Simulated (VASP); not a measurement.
Method: PBEsol GGA, VASP's PBE PAW potentials (set 64) (plane waves; VASP).

The input files of a VASP run:

**INCAR**
```
SYSTEM = Te
PREC = Accurate
ENCUT = 400
EDIFF = 1E-7
NELM = 100
ALGO = Normal
LREAL = .FALSE.
LASPH = .TRUE.
ISMEAR = 0
SIGMA = 0.05
GGA = PS
LMAXMIX = 4
LWAVE = .FALSE.
LCHARG = .FALSE.
LORBIT = 11
ICHARG = 11
```

POSCAR:
```
Te
1.0
  4.3285988595   0.0000000000   0.0000000000
 -2.1642994297   3.7486762539   0.0000000000
  0.0000000000   0.0000000000   5.9669080411
Te
3
Cartesian
  1.2161592498   0.0000000000   0.9944866625
 -0.6080796249   1.0532247151   4.9724213786
  1.5562198049   2.6954515388   2.9834540205
```

**KPOINTS**
```
k-points along high-symmetry lines
10
Line-mode
Reciprocal
  0.000000   0.000000   0.000000 ! GAMMA
  0.500000   0.000000   0.000000 ! M

  0.500000   0.000000   0.000000 ! M
  0.333333   0.333333   0.000000 ! K

  0.333333   0.333333   0.000000 ! K
  0.000000   0.000000   0.000000 ! GAMMA

  0.000000   0.000000   0.000000 ! GAMMA
  0.000000   0.000000   0.500000 ! A

  0.000000   0.000000   0.500000 ! A
  0.500000   0.000000   0.500000 ! L

  0.500000   0.000000   0.500000 ! L
  0.333333   0.333333   0.500000 ! H

  0.333333   0.333333   0.500000 ! H
  0.000000   0.000000   0.500000 ! A

  0.500000   0.000000   0.500000 ! L
  0.500000   0.000000   0.000000 ! M

  0.333333   0.333333   0.500000 ! H
  0.333333   0.333333   0.000000 ! K
```

POTCAR, in this order: Te (PBE.64 set). Program: vasp_std. Read from the step before: CHGCAR.

The resulting files:

OSZICAR:
```
       N       E                     dE             d eps       ncg     rms          rms(c)
DAV:   1     0.681937127083E+02    0.68194E+02   -0.57433E+03  2340   0.900E+02
DAV:   2    -0.504556353422E+01   -0.73239E+02   -0.70252E+02  3171   0.143E+02
DAV:   3    -0.960638066310E+01   -0.45608E+01   -0.44540E+01  2850   0.406E+01
DAV:   4    -0.969865678820E+01   -0.92276E-01   -0.91652E-01  2902   0.678E+00
DAV:   5    -0.970024056400E+01   -0.15838E-02   -0.15837E-02  2931   0.847E-01
DAV:   6    -0.970031104532E+01   -0.70481E-04   -0.70480E-04  3367   0.136E-01
DAV:   7    -0.970031173961E+01   -0.69429E-06   -0.69486E-06  2820   0.103E-02
DAV:   8    -0.970031177256E+01   -0.32946E-07   -0.33286E-07  2260   0.171E-03
   1 F= -.97003118E+01 E0= -.96989306E+01  d E =-.276232E-02
```

OUTCAR:
```
 val. band max:        6.4710860334   @ k =   0.3333   0.3333   0.5000

 cond. band min:       6.6905578983   @ k =   0.3333   0.3333   0.4444



 k-point     1 :       0.0000    0.0000    0.0000
  band No.  band energies     occupation
      1      -7.4204      2.00000
      2      -4.0442      2.00000
      3      -4.0442      2.00000
      4       3.5058      2.00000
      5       3.8450      2.00000
      6       3.8450      2.00000
      7       4.7185      2.00000
      8       4.7185      2.00000
      9       5.4122      2.00000
     10       7.4584      0.00000
     11       7.4584      0.00000
     12       8.1526      0.00000
     13      11.2632      0.00000

 k-point     2 :       0.0556    0.0000    0.0000
  band No.  band energies     occupation
      1      -7.3960      2.00000
      2      -4.0459      2.00000
      3      -4.0359      2.00000
      4       3.2419      2.00000
      5       3.6316      2.00000
      6       3.7454      2.00000
      7       4.8559      2.00000
      8       5.0095      2.00000
      9       5.5380      2.00000
     10       7.3275      0.00000
     11       7.4284      0.00000
     12       8.0792      0.00000
     13      11.2090      0.00000

 k-point     3 :       0.1111    0.0000    0.0000
  band No.  band energies     occupation
      1      -7.3232      2.00000
      2      -4.0554      2.00000
      3      -4.0114      2.00000
      4       2.7109      2.00000
      5       3.2867      2.00000
      6       3.5434      2.00000
      7       5.1130      2.00000
      8       5.3426      2.00000
      9       5.8569      2.00000
     10       7.0554      0.00000
     11       7.3511      0.00000
     12       7.9407      0.00000
     13      10.9315      0.00000

 k-point     4 :       0.1667    0.0000    0.0000
  band No.  band energies     occupation
      1      -7.2038      2.00000
      2      -4.0842      2.00000
      3      -3.9718      2.00000
      4       2.1915      2.00000
...
```

The density is held fixed in this step, so its total energy and stress have no physical meaning. Unless said otherwise, spin-orbit coupling is left out, though it shifts the bands of the heavy elements here.

The structure comes from a measured Te entry (P3_221) of the Crystallography Open Database, whose conditions weren't checked. It was relaxed first.
